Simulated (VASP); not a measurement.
These are PBE GGA, VASP's PBE PAW potentials (set 64) (plane waves; VASP 6.6.1) values and carry that method's errors.

A VASP calculation is set up with these files.

KPOINTS:
```
k-points along high-symmetry lines
10
Line-mode
Reciprocal
  0.000000   0.000000   0.000000 ! GAMMA
 -0.000000   0.500000   0.000000 ! M

 -0.000000   0.500000   0.000000 ! M
 -0.333333   0.666667   0.000000 ! K

 -0.333333   0.666667   0.000000 ! K
  0.000000   0.000000   0.000000 ! GAMMA

  0.000000   0.000000   0.000000 ! GAMMA
  0.000000   0.000000   0.500000 ! A

  0.000000   0.000000   0.500000 ! A
 -0.000000   0.500000   0.500000 ! L

 -0.000000   0.500000   0.500000 ! L
 -0.333333   0.666667   0.500000 ! H

 -0.333333   0.666667   0.500000 ! H
  0.000000   0.000000   0.500000 ! A

 -0.000000   0.500000   0.500000 ! L
 -0.000000   0.500000   0.000000 ! M

 -0.333333   0.666667   0.500000 ! H
 -0.333333   0.666667   0.000000 ! K
```

File POSCAR:
```
NiSb
1
    1.9856443844    -3.4392371279     0.0000000000
    1.9856443844     3.4392371279     0.0000000000
    0.0000000000     0.0000000000     5.1612895809
Ni Sb
2 2
Direct
  0.0000000000   0.0000000000   0.5000000000
  0.0000000000   0.0000000000   0.0000000000
  0.3333330000   0.6666670000   0.2500000000
  0.6666670000   0.3333330000   0.7500000000
```

INCAR:
```
SYSTEM=NiSb
PREC=Accurate; ENCUT=400; LREAL=.FALSE.
LASPH=.TRUE.; ICHARG=11
EDIFF=1E-7; NELM=100; ALGO=Normal
LMAXMIX=4
ISMEAR=0; SIGMA=0.05
GGA=PE
LWAVE=.FALSE.; LCHARG=.FALSE.; LORBIT=11
```

POTCAR, in this order: Ni Sb (PBE.64 set). Program: vasp_std. Read from the step before: CHGCAR.

What VASP printed:

### OSZICAR
```
       N       E                     dE             d eps       ncg     rms          rms(c)
DAV:   1     0.147958429971E+03    0.14796E+03   -0.10864E+04  3420   0.133E+03
DAV:   2    -0.125220574109E+02   -0.16048E+03   -0.15573E+03  3462   0.296E+02
DAV:   3    -0.197707318266E+02   -0.72487E+01   -0.70300E+01  3993   0.760E+01
DAV:   4    -0.199429986831E+02   -0.17227E+00   -0.17031E+00  3717   0.110E+01
DAV:   5    -0.199486912778E+02   -0.56926E-02   -0.56904E-02  4259   0.214E+00
DAV:   6    -0.199489118985E+02   -0.22062E-03   -0.22061E-03  4515   0.346E-01
DAV:   7    -0.199489152216E+02   -0.33231E-05   -0.33228E-05  4356   0.355E-02
DAV:   8    -0.199489153331E+02   -0.11147E-06   -0.11195E-06  2989   0.432E-03
DAV:   9    -0.199489153362E+02   -0.31755E-08   -0.26781E-08  2279   0.123E-03
   1 F= -.19948915E+02 E0= -.19945427E+02  d E =-.697680E-02
```

**OUTCAR**
```
 val. band max:        9.8112667775   @ k =  -0.0000   0.0000   0.5000

 cond. band min:       9.8214217678   @ k =   0.0000   0.0556   0.5000



 k-point     1 :       0.0000    0.0000    0.0000
  band No.  band energies     occupation
      1      -3.1252      2.00000
      2       1.2649      2.00000
      3       3.5675      2.00000
      4       5.8281      2.00000
      5       5.8281      2.00000
      6       6.5843      2.00000
      7       7.1581      2.00000
      8       7.1582      2.00000
      9       7.5979      2.00000
     10       7.5979      2.00000
     11       8.3513      2.00000
     12       8.3513      2.00000
     13       9.6049      2.00000
     14      10.1865      0.00000
     15      10.1866      0.00000
     16      12.0176      0.00000
     17      12.0176      0.00000
     18      12.7145      0.00000
     19      13.5364      0.00000

 k-point     2 :       0.0000    0.0556    0.0000
  band No.  band energies     occupation
      1      -3.0876      2.00000
      2       1.2630      2.00000
      3       3.6102      2.00000
      4       5.8209      2.00000
      5       5.8361      2.00000
      6       6.5713      2.00000
      7       7.1287      2.00000
      8       7.1422      2.00000
      9       7.5752      2.00000
     10       7.6050      2.00000
     11       8.3491      2.00000
     12       8.3515      2.00000
     13       9.5935      2.00000
     14       9.8540      0.34258
     15      10.0361      0.00000
     16      11.7364      0.00000
     17      12.1574      0.00000
     18      13.2134      0.00000
     19      13.4799      0.00000

 k-point     3 :       0.0000    0.1111    0.0000
  band No.  band energies     occupation
      1      -2.9749      2.00000
      2       1.2542      2.00000
      3       3.7373      2.00000
      4       5.7921      2.00000
      5       5.8598      2.00000
      6       6.5217      2.00000
      7       7.0422      2.00000
      8       7.0971      2.00000
...
```

The density is held fixed in this step, so its total energy and stress have no physical meaning. Unless said otherwise, spin-orbit coupling is left out, though it shifts the bands of the heavy elements here.

The compound is NiSb in the NiAs type structure. It was relaxed first. It is a metal here: bands cross the Fermi level, so the "val. band max" and "cond. band min" that VASP prints are only the sampled levels next to the Fermi level and don't mark a gap. The run is not spin-polarised, so no magnetic state was tried.
